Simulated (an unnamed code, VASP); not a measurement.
# HfS2 in two plane-wave programs

Aim: how closely do two programs agree when they are given the same cell, functional and k mesh? The structure shown is the end of the unnamed-code relaxation below.

Method: plane waves, with VASP 6.6.1 beside it; PBE, in the unnamed code.

### 1. The structure

The cell holds 3 atoms: 1 Hf and 2 S. Its edges and angles: a = 3.652 Å, b = 3.652 Å, c = 29.504 Å, α = 90.0°, β = 90.0°, γ = 120.0°. Vacuum lies along c.

### 2. The unnamed code: relaxation, PBE

The unnamed code runs on its PAW soft_1 files.

This run makes the geometry at which the two programs are then compared.

input.yaml

```yaml
crystal:
  lattice:
    - [3.6523977563, 0.0, 0.0]
    - [-1.8261988781, 3.1630692417, 0.0]
    - [0.0, 0.0, 29.504]
  atoms:
    - { symbol: Hf, position: [0.0, 0.0, 0.3389370933] }
    - { symbol: S, position: [0.3333333333, 0.6666666667, 0.3879551057] }
    - { symbol: S, position: [0.6666666667, 0.3333333333, 0.2899190809] }
  periodic: [true, true, false]
kpoints:
  mp_grid: { grid: [9, 9, 1] }
hamiltonian:
  xc: pbe
  pseudopotentials: { kind: paw, paw: { folder: soft_1 } }
scf:
  occupations: { method: fixed }
output:
  forces: true
  stress: true
  eigenvalues: true
  write_density: true
  write_potential: true
  elf: true
  volumetric_format: npy
relax:
  adjacent_minimum: "off"
  f_tol: 0.001
  max_steps: 60
  cell: { stress_2d_tol: 0.002 }
```

The run is started by

```sh
> dft run input.yaml --threads 4 --pin off --max-ram 16384MiB --backend cpu --events-out ev --progress --plain --runs-dir out
```

Numbers of over 12 decimals in the logs are rounded to 6 here.

Log:

```text
Engine: dft, aarch64-unknown-linux-gnu
Pseudopotentials: kind: paw
Pseudopotential: Hf, paw, valence charge 26, recommended cutoff 420 eV (normal), soft_1/Hf.paw
Pseudopotential: S, paw, valence charge 6, recommended cutoff 420 eV (normal), soft_1/S.paw
Functional definition: PBE
  parameter kappa = 0.804
  parameter beta = 0.066725
  exchange = pbe_x(kappa = kappa, mu = beta*pi^2/3)
  correlation = pbe_c(beta = beta)
Crystal: 3 atoms, lattice volume = 340.853 Å³
Basis set: ecut = 420 eV, 6555 PW (Γ), exchange–correlation on 50×50×400 points (8 copies of the dense FFT grid, shifted against one another)
Bands: 23, of which v1, the nominal top of the filled ones, is band 19 counted from 1 (18 counted from 0)
Symmetry: 12 space group operations
Space group: P-3m1 (ITA 164), of the structure as read, at distance tolerance 7.0e-5 Å
k-points: 12 of 81
Non-local potential: Hf, projectors of the file, l = 0: 3, l = 1: 2, l = 2: 2, l = 3: 3
Non-local potential: S, projectors of the file, l = 0: 2, l = 1: 2, l = 2: 1
PAW form: soft (Blöchl's): semilocal exchange-correlation on the pseudo side does not see the compensation charge
PAW one-centre angular grid: Hf, 590 points (default); XC on 64 Gauss nodes
PAW one-centre angular grid: S, 110 points (default); XC on 64 Gauss nodes
Initial density: superposition of atomic densities (neutral atoms: chi_scale 0, normalization atom)
Initial wavefunctions: pseudopotential atomic-orbital guess
Functional: x = pbe(κ = 0.804, μ = 0.219515), c = pbe(β = 0.066725)
SCF iter   1: F=—  HF=-17531.973220 eV  |F-HF|=—  |Δ(HF+E_count)|=         —  Δρ=2.37e-2  dr2=3.16e0  ethr=3.10e-3  ⟨swp⟩=7.4  Hψ=1580  notcnv=0  defer=20
preconditioner: auto → none  [insulator: Δε(μ)=2.319 eV  Ē_g=11.524 eV  n_scr=16 (ndim 8)  ℏωp=11.0 eV  f_vac=0.773  ε∞_Penn≈1.9]
SCF iter   2: F=—  HF=-17531.292742 eV  |F-HF|=—  |Δ(HF+E_count)|=   6.80e-1  Δρ=1.31e-2  dr2=1.19e0  ethr=3.10e-3  ⟨swp⟩=4.5  Hψ=793  notcnv=0  defer=19
SCF iter   3: F=—  HF=-17531.085924 eV  |F-HF|=—  |Δ(HF+E_count)|=   2.07e-1  Δρ=6.34e-3  dr2=2.53e-1  ethr=3.10e-3  ⟨swp⟩=4.4  Hψ=668  notcnv=0  defer=22
SCF iter   4: F=—  HF=-17531.046800 eV  |F-HF|=—  |Δ(HF+E_count)|=   3.91e-2  Δρ=3.16e-3  dr2=2.58e-2  ethr=6.67e-4  ⟨swp⟩=3.4  Hψ=543  notcnv=0  defer=22
SCF iter   5: F=—  HF=-17531.048645 eV  |F-HF|=—  |Δ(HF+E_count)|=   1.84e-3  Δρ=8.00e-4  dr2=1.32e-3  ethr=6.78e-5  ⟨swp⟩=3.8  Hψ=637  notcnv=0  defer=23
SCF iter   6: F=—  HF=-17531.048118 eV  |F-HF|=—  |Δ(HF+E_count)|=   5.27e-4  Δρ=2.04e-4  dr2=2.57e-4  ethr=3.47e-6  ⟨swp⟩=3.0  Hψ=676  notcnv=0  defer=24
SCF iter   7: F=—  HF=-17531.048072 eV  |F-HF|=—  |Δ(HF+E_count)|=   4.59e-5  Δρ=4.84e-5  dr2=4.08e-6  ethr=6.75e-7  ⟨swp⟩=3.4  Hψ=594  notcnv=0  defer=23
SCF iter   8: F=—  HF=-17531.048047 eV  |F-HF|=—  |Δ(HF+E_count)|=   2.48e-5  Δρ=1.09e-5  dr2=5.18e-7  ethr=1.07e-8  ⟨swp⟩=3.4  Hψ=695  notcnv=0  defer=23
iter 9 did not close the SCF: its close was put off until two iterations running show no level that it waits for move by more than its bar (scf_convergence_deferred on its scf_iter line)
SCF iter   9: F=-17531.048047 eV  HF=-17531.048048 eV  |F-HF|=5.50e-8  |Δ(HF+E_count)|=   8.22e-8  Δρ=3.50e-6  dr2=7.60e-8  ethr=2.63e-10  ⟨swp⟩=26.4  Hψ=3950  notcnv=0
iter 10 did not close the SCF: its close was put off until two iterations running show no level that it waits for move by more than its bar (scf_convergence_deferred on its scf_iter line)
SCF iter  10: F=-17531.048048 eV  HF=-17531.048048 eV  |F-HF|=5.31e-9  |Δ(HF+E_count)|=   1.09e-8  Δρ=1.16e-6  dr2=8.60e-9  ethr=2.00e-10  ⟨swp⟩=11.3  Hψ=2669  notcnv=0
SCF iter  11: F=-17531.048048 eV  HF=-17531.048048 eV  |F-HF|=0.00e0  |Δ(HF+E_count)|=  2.62e-10  Δρ=3.41e-8  dr2=3.52e-12  ethr=2.26e-11  ⟨swp⟩=10.2  Hψ=2335  notcnv=0
SCF 1 converged in 11 iterations: F = -17531.048048 eV  dr2 = 3.52e-12
  greatest PAW one-centre occupation: 0.999 electrons in one spin orbital (limit 2), on the Hf atom at site 0 (counted from 0), in its partial waves of l = 0
relax step   1: F+E_penalty+E_count = -17531.04804751 eV  Δ(F+E_penalty+E_count) = +0.000e0 eV  max|allowed force component| = 1.124e-3 eV/Å  Δτ_max = 0.0000 Å  P = -0.015 N/m  Ω = 340.853 Å³  fix = [c, alpha, beta]  reactions: c -0.000 N/m  (11 SCF iters, dr2 threshold 1.00e-7 eV, accepted)
[...]
relax step   2: F+E_penalty+E_count = -17531.04805225 eV  Δ(F+E_penalty+E_count) = -4.745e-6 eV  max|allowed force component| = 4.266e-4 eV/Å  Δτ_max = 0.0001 Å  P = +0.001 N/m  Ω = 340.766 Å³  energy of the carried Pulay correction = +3.473e-6 eV  fix = [c, alpha, beta]  reactions: c +0.000 N/m  (5 SCF iters, dr2 threshold 3.39e-10 eV, accepted)
[...]
relax step   3: F+E_penalty+E_count = -17531.04804669 eV  Δ(F+E_penalty+E_count) = +5.560e-6 eV  max|allowed force component| = 4.350e-4 eV/Å  Δτ_max = 0.0000 Å  P = +0.001 N/m  Ω = 340.766 Å³  fix = [c, alpha, beta]  reactions: c +0.000 N/m  stress off target by 7.02e-4 N/m on what of the cell is left free  SCF on the basis re-selected at this cell (its energy is not comparable with the rows above)  (10 SCF iters)
basis re-selected at this cell: Δ(F+E_penalty+E_count) = +5.560e-6 eV, ΔP = -0.000 N/m vs the last step (what re-selecting the basis moved, of the pressure what is left beyond the Pulay correction that the steps carried, after the strain that the cell walked since its last selection, with what the two solves' SCF thresholds leave and, on support functions, any second-order correction that the steps lacked; it is no m [...]
SCF converged after 10 iterations
Free energy (F): -17531.048047 eV
Harris-Foulkes:  -17531.048047 eV  (|F-HF|=7.28e-12)
Internal energy: -17531.048047 eV  (E = F + TS)
E sigma→0 (E₀):  -17531.048047 eV
Fermi energy:    -6.405317 eV
--- Per-component energies (eV) ---
  E_band       = -791.670469
  E_kinetic    = 614.922167
  E_local      = -78728.007425  (includes V_loc(G=0)·N_el)
  E_nonlocal   = 129.909378
  E_hartree    = 38844.393644
  E_xc         = -443.419788
  E_vxc        = -418.889312  (∫ρ·V_xc dr)
  E_paw        = -8914.587139  (= ΣΔE_a)
  E_vpaw       = -78.392628  (= ΣTr[D̂ρ^β])
  E_aug_tail   = 0.000081  (compensation charges beyond the density's cutoff)
  E_ewald      = 30965.741035
  E_smearing   = -0.000000  (= −TS)
  E_closure    = -0.000000  (closes the sum)
  Σ components = -17531.048047   (vs F -17531.048047, Δ=0.00e0)
--- Forces (eV/Å), atoms counted from 1 ---
  atom   1  Hf     0.00000000     0.00000000     0.00000000
  atom   2  S     -0.00000000    -0.00000000     0.00043495
  atom   3  S      0.00000000     0.00000000    -0.00043495
  max |Σ_I F_I| component: 5.24e-31 eV/Å
--- 2D stress c σ (N/m, compression-positive) ---
        0.000702       0.000000      -0.000000
        0.000000       0.000702      -0.000000
       -0.000000      -0.000000       0.000000
  P = ½ c Tr σ = 0.0007 N/m
--- Band table (eV; the first three rows and the last of 12) ---
  k-point 0: bands = [... 15 lower, -9.0040, -7.2329, -6.4053, -6.4053, -4.3328, -4.3328, -3.5881, -1.0928]
  k-point 1: bands = [... 15 lower, -8.9320, -7.2155, -6.9805, -6.7212, -4.3315, -3.9293, -3.3196, -1.3217]
  k-point 2: bands = [... 15 lower, -8.7857, -8.5032, -7.1988, -6.8468, -4.6210, -3.2351, -2.8326, -1.4897]
  k-point 11: bands = [... 15 lower, -9.7745, -8.2147, -8.2147, -8.1463, -3.6230, -2.7801, -2.7801, -0.5013]
--- Relaxed structure (2 steps of the walk, 2 accepted, 1 SCFs on fresh bases) ---
  F+E_penalty+E_count = -17531.04804669 eV   max|allowed force component| = 4.350e-4 eV/Å   (the final SCF, on the basis selected at the relaxed cell)
  cell:  # Å, volume = 340.7658 Å³
    - [3.651928, -2.8863842882974506e-11, 0]
    - [-1.825964, 3.162663, 0]
    - [0, 0, 29.504]
  atoms:
    - { symbol: Hf, position: [0, 0, 0.3389370933] }
    - { symbol: S, position: [0.333333, 0.666667, 0.387958] }
    - { symbol: S, position: [0.666667, 0.333333, 0.289916] }
```

Run time: 6 s. Hardware: 4 threads of Arm Neoverse V2, shared host; peak memory 0.66 GiB.

### 3. VASP: single point, PBE

The same cell, functional and mesh now go to VASP, with its own data sets.

Lines of VASP's logs that name or quote its potential files are left out.

INCAR

```
SYSTEM = HfS2
PREC = Accurate
ENCUT = 400
EDIFF = 1E-06
NELM = 120
ISMEAR = 0
SIGMA = 0.01
LREAL = .FALSE.
ALGO = Normal
GGA = PE
NBANDS = 17
LASPH = .TRUE.
LORBIT = 11
LWAVE = .FALSE.
LCHARG = .FALSE.
ISIF = 2
LDIPOL = .TRUE.
IDIPOL = 3
DIPOL = 0.5 0.5 0.339
LVHAR = .TRUE.
GGA_COMPAT = .FALSE.
EFERMI = MIDGAP
NELMDL = -8
KPAR = 2
```

POSCAR

```
HfS2
1.0
    3.6519282786      0.0000000000      0.0000000000
   -1.8259641393      3.1626626621      0.0000000000
    0.0000000000      0.0000000000     29.5040000000
Hf S
1 2
Direct
    0.0000000000      0.0000000000      0.3389370933
    0.3333333333      0.6666666667      0.3879577897
    0.6666666667      0.3333333333      0.2899163969
```

KPOINTS

```
Automatic mesh
0
Gamma
9 9 1
0 0 0
```

Potentials, in the order of the species: Hf_pv and S (PBE family, release 64).

The run is started by

```sh
> mpirun -np 2 vasp_std
```

Log:

```text
[banner, memory and clock lines left out]
running    2 mpi-ranks, on    1 nodes
 distrk:  each k-point on    1 cores,    2 groups
 distr:  one band on    1 cores,    1 groups

 POSCAR found type information on POSCAR HfS
 POSCAR found :  2 types and       3 ions
 LDA part: xc-table for (Slater+PW92), standard interpolation
 POSCAR, INCAR and KPOINTS ok, starting setup
 FFT: planning ... GRIDC
 FFT: planning ... GRID_SOFT
 FFT: planning ... GRID
 WAVECAR not read
 entering main loop
       N       E                     dE             d eps       ncg     rms          rms(c)
DAV:   1     0.105410511222E+03    0.10541E+03   -0.82327E+03   512   0.742E+02
DAV:   2    -0.102273622656E+02   -0.11564E+03   -0.11248E+03   536   0.159E+02
DAV:   3    -0.245916116088E+02   -0.14364E+02   -0.14320E+02   588   0.571E+01
DAV:   4    -0.248198388034E+02   -0.22823E+00   -0.22770E+00   599   0.899E+00
DAV:   5    -0.248266019825E+02   -0.67632E-02   -0.67586E-02   616   0.145E+00
DAV:   6    -0.248268739586E+02   -0.27198E-03   -0.27177E-03   592   0.289E-01
DAV:   7    -0.248268884622E+02   -0.14504E-04   -0.14500E-04   616   0.635E-02
DAV:   8    -0.248268892119E+02   -0.74966E-06   -0.74949E-06   544   0.139E-02    0.478E+01
DAV:   9    -0.230286291100E+02    0.17983E+01   -0.53362E+00   472   0.107E+01    0.359E+01
DAV:  10    -0.230744892773E+02   -0.45860E-01   -0.25427E+00   556   0.898E+00    0.838E+00
DAV:  11    -0.229225880402E+02    0.15190E+00   -0.66917E-01   502   0.449E+00    0.255E+00
DAV:  12    -0.229214362816E+02    0.11518E-02   -0.50696E-02   610   0.136E+00    0.801E-01
DAV:  13    -0.229211467278E+02    0.28955E-03   -0.52165E-03   551   0.369E-01    0.329E-01
DAV:  14    -0.229209021271E+02    0.24460E-03   -0.52527E-04   620   0.125E-01    0.157E-01
[...]
DAV:  19    -0.229212891968E+02   -0.64151E-04   -0.42303E-06   543   0.648E-03    0.181E-02
DAV:  20    -0.229213288203E+02   -0.39623E-04   -0.69007E-07   491   0.317E-03    0.201E-03
DAV:  21    -0.229213554311E+02   -0.26611E-04   -0.14152E-06   480   0.413E-03    0.989E-03
DAV:  22    -0.229213698150E+02   -0.14384E-04   -0.40327E-07   420   0.211E-03    0.181E-03
DAV:  23    -0.229213740110E+02   -0.41961E-05   -0.86008E-08   453   0.118E-03    0.105E-03
DAV:  24    -0.229213796783E+02   -0.56672E-05   -0.21696E-07   414   0.112E-03    0.479E-04
DAV:  25    -0.229213807137E+02   -0.10354E-05   -0.16367E-08   454   0.384E-04    0.781E-04
DAV:  26    -0.229213816016E+02   -0.88792E-06   -0.71259E-09   429   0.243E-04
   1 F= -.22921382E+02 E0= -.22921382E+02  d E =0.000000E+00
```

Hardware: 2 MPI ranks of Intel Xeon at 2.60GHz (Ice Lake), shared host.

OUTCAR, selected parts (step 3):

```text
ion  position               nearest neighbor table
   1  0.000  0.000  0.339-   3 2.56   2 2.56   3 2.56   2 2.56   3 2.56   2 2.56
   2  0.333  0.667  0.388-   1 2.56   1 2.56   1 2.56
   3  0.667  0.333  0.290-   1 2.56   1 2.56   1 2.56

  LATTYP: Found a hexagonal cell.
 ALAT       =     3.6519282786
 C/A-ratio  =     8.0790195615

 Subroutine GETGRP returns: Found 12 space group operations
 (whereof  6 operations were pure point group operations)

The static configuration has the point symmetry C_3v.
 The point group associated with its full space group is D_3d.

 Found     12 irreducible k-points:

   k-points           NKPTS =     12   k-points in BZ     NKDIM =     12   number of bands    NBANDS=     17

   dimension x,y,z NGX =    24 NGY =   24 NGZ =  192
   dimension x,y,z NGXF=    48 NGYF=   48 NGZF=  384

   ENCUT  =  400.0 eV  29.40 Ry    5.42 a.u.   5.96  5.96 48.11*2*pi/ulx,y,z

   NELECT =      22.0000    total number of electrons

 k-points in reciprocal lattice and weights: Automatic mesh
   0.00000000  0.00000000  0.00000000       0.012
   0.11111111 -0.00000000  0.00000000       0.074
   0.22222222 -0.00000000  0.00000000       0.074
   0.33333333  0.00000000  0.00000000       0.074
   0.44444444 -0.00000000  0.00000000       0.074
   0.11111111  0.11111111  0.00000000       0.074
   0.22222222  0.11111111  0.00000000       0.148
   0.33333333  0.11111111  0.00000000       0.148
   0.44444444  0.11111111  0.00000000       0.074
   0.22222222  0.22222222  0.00000000       0.074
   0.33333333  0.22222222  0.00000000       0.148
   0.33333333  0.33333333  0.00000000       0.025

 dipolmoment           0.000000      0.000000      0.000001 electrons x Angstroem

 average (electrostatic) potential at core
       1 -47.0224       2 -94.8409       3 -94.8409

 E-fermi :  -3.8621

 k-point     1 :       0.0000    0.0000    0.0000
  band No.  band energies     occupation
    ...
      7      -7.1009      2.00000
      8      -7.1009      2.00000
      9      -5.3614      2.00000
     10      -4.5319      2.00000
     11      -4.5319      2.00000
     12      -2.4421      0.00000
     13      -2.4421      0.00000
     14      -1.7085      0.00000
     15       0.8038      0.00000
     16       1.1924      0.00000
    ...

 k-point     2 :       0.1111   -0.0000    0.0000
  band No.  band energies     occupation
    ...
      7      -7.3700      2.00000
      8      -7.0301      2.00000
      9      -5.3375      2.00000
     10      -5.1052      2.00000
     11      -4.8432      2.00000
     12      -2.4436      0.00000
     13      -2.0416      0.00000
     14      -1.4387      0.00000
     15       0.5700      0.00000
     16       1.1249      0.00000
    ...

 k-point     3 :       0.2222   -0.0000    0.0000
  band No.  band energies     occupation
    ...
      7      -7.6998      2.00000
      8      -6.8862      2.00000
      9      -6.6170      2.00000
     10      -5.3153      2.00000
     11      -4.9684      2.00000
     12      -2.7344      0.00000
     13      -1.3502      0.00000
     14      -0.9499      0.00000
     15       0.4023      0.00000
     16       1.1343      0.00000
    ...

  Total       -0.2634605     -0.2634605     -0.2098644     -0.0000000      0.0000000      0.0000000
  in kB       -1.2387111     -1.2387111     -0.9867189     -0.0000000      0.0000000      0.0000000
  external PRESSURE =      -1.1547137 kB  Pullay stress =       0.0000000 kB

  energy-cutoff  :      400.00
  volume of cell :      340.77
      direct lattice vectors                 reciprocal lattice vectors
     3.651928279  0.000000000  0.000000000     0.273827941  0.158094635  0.000000000
    -1.825964139  3.162662662  0.000000000     0.000000000  0.316189271  0.000000000
     0.000000000  0.000000000 29.504000000     0.000000000  0.000000000  0.033893709

 POSITION                                       TOTAL-FORCE (eV/Angst)
 -----------------------------------------------------------------------------------
      0.00000      0.00000     10.00000         0.000000      0.000000      0.000000
     -0.00000      2.10844     11.44631        -0.000000      0.000000     -0.063849
      1.82596      1.05422      8.55369         0.000000      0.000000      0.063849
 -----------------------------------------------------------------------------------
    total drift:                                0.000000     -0.000000      0.000023

  FREE ENERGIE OF THE ION-ELECTRON SYSTEM (eV)
  ---------------------------------------------------
  free  energy   TOTEN  =       -22.9213816016 eV

  energy  without entropy=      -22.9213816016  energy(sigma->0) =      -22.92138160

 vacuum level on the upper side and lower side of the slab         1.881         1.881

 total charge
# of ion       s       p       d       tot
------------------------------------------
    1        0.308   6.511   1.409   8.228
    2        1.341   2.424   0.000   3.765
    3        1.341   2.424   0.000   3.765
--------------------------------------------------
tot          2.990  11.359   1.409  15.758

[... 3 further parts left out ...]
```

The run ends at a pressure of -0.12 GPa, with forces up to 0.064 eV/Å.

### 4. Comparison

Known differences besides the potentials themselves: fixed occupations in the unnamed code, narrow Gaussian smearing in VASP; the unnamed code cuts the interaction across the vacuum, VASP repeats the sheet with a dipole correction (LDIPOL); the data sets hold 38 valence electrons in the unnamed code (on its PAW soft_1 files) and 22 in VASP; the cutoff is 420 eV in the unnamed code and 400 eV in VASP. Total energies have different zeros and are not compared.

The two programs side by side:

```csv
quantity,unnamed code,VASP,difference
gap on the k mesh (eV),1.326,1.340,-0.013
```

Forces (eV/Å; atoms numbered as in POSCAR):

```csv
atom,"unnamed code x, y, z","VASP x, y, z"
Hf1,"0.000, 0.000, 0.000","0.000, 0.000, 0.000"
S2,"0.000, 0.000, 0.000","0.000, 0.000, -0.064"
S3,"0.000, 0.000, 0.000","0.000, 0.000, 0.064"
```

The forces differ by 30 meV/Å r.m.s., where the r.m.s. force is 0.000 eV/Å in the unnamed code and 0.030 eV/Å in VASP: the atoms lie near their places of rest in the unnamed code, so a percentage would say little (all taken over all components). A gap on the mesh is an upper bound, since the band edges may lie between its points; neither run holds spin-orbit coupling, which can move the band edges of a compound of Hf. Where the cell holds vacuum, a pressure given here is an average over it and none of the material.

### 5. What the set-up changes

Further runs change the set-up of one program: the unnamed code's method, potentials or start, or VASP's data sets, cutoff or form of LDA. The table gives the unnamed code less VASP for each quantity, since a change that brings one quantity closer may part another.

```
                                                       run  r.m.s. force difference (meV/Å)  gap on the k mesh (eV)
                                                  as above                               30                  -0.013
VASP with the data sets Hf_sv and S and a cutoff of 520 eV                               24                  -0.015
```

### 6. Summary of results

```yaml
r_m_s_force_difference_single_point_pbe: 30 meV/Å
```

What this shows: The r.m.s. force difference is 30 meV/Å (single point, PBE), beyond the 12 meV/Å picked in this series as the mark of a large difference. The data sets hold unlike numbers of valence electrons (38 in the unnamed code and 22 in VASP), so part of the differences may come from the potentials. For single point, PBE, no further run moves any of the tabulated differences by more than a quarter of its size. How closely two codes agree says nothing of how well the functional describes the real material.

[Lines on the potential files, build, host, timing and source positions are cut from VASP's logs without a mark.]

[Logs are printed without paths, hosts, clocks, repeated set-up lines and the standing remarks that a program may print on its own settings, such as how far it seeks lower states.]

[Hosts, paths, dates, database ids (printed as entryN), source tags and the programs' standing remarks are cut or masked in the printed files.]

[VASP runs that did not converge can be left out without a line of their own.]
